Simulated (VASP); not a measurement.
Given:

```
CELL_PARAMETERS angstrom
      1.76228    -3.05237     0.00000
      1.76228     3.05237     0.00000
      0.00000     0.00000     5.53025
ATOMIC_POSITIONS crystal
  Pt 0.00000 0.00000 0.00000
  S  0.33333 0.66667 0.22084
  S  0.66667 0.33333 0.77916
```

The numbers are results of SCAN meta-GGA, VASP's PBE PAW potentials (set 64) (plane waves; VASP 6.6.1), not measurements. Numerical set-up: 520 eV cut-off, 8×8×5 Γ-centred mesh, tetrahedra with Blöchl corrections, potentials Pt S.

Unless said otherwise, spin-orbit coupling is left out, though it shifts the bands of the heavy elements here.

Q: Tabulate the total density of states (states/eV per cell) against energy (eV; zero at the valence-band maximum or, without a gap, the Fermi level).

A: 
(E (eV), DOS (states/eV)): (-9.97, 0.00); (-9.37, 0.00); (-8.77, 0.00); (-8.05, 0.00); (-7.45, 0.00); (-6.85, 1.37); (-6.25, 2.99); (-5.65, 1.01); (-5.05, 1.48); (-4.45, 3.64); (-3.73, 1.63); (-3.13, 1.02); (-2.53, 1.79); (-1.93, 2.13); (-1.33, 2.99); (-0.61, 1.18); (-0.01, 0.63); (0.59, 0.00); (1.19, 0.00); (1.79, 1.76); (2.39, 2.91); (2.99, 1.41); (3.71, 0.00); (4.31, 0.00); (4.91, 0.00)
Within 2 eV below the valence-band maximum the largest weight inside VASP's projection spheres is S p, then Pt d.

The compound is PtS2 in the 1T layered structure. It was relaxed first, which changed the volume by +9 %.
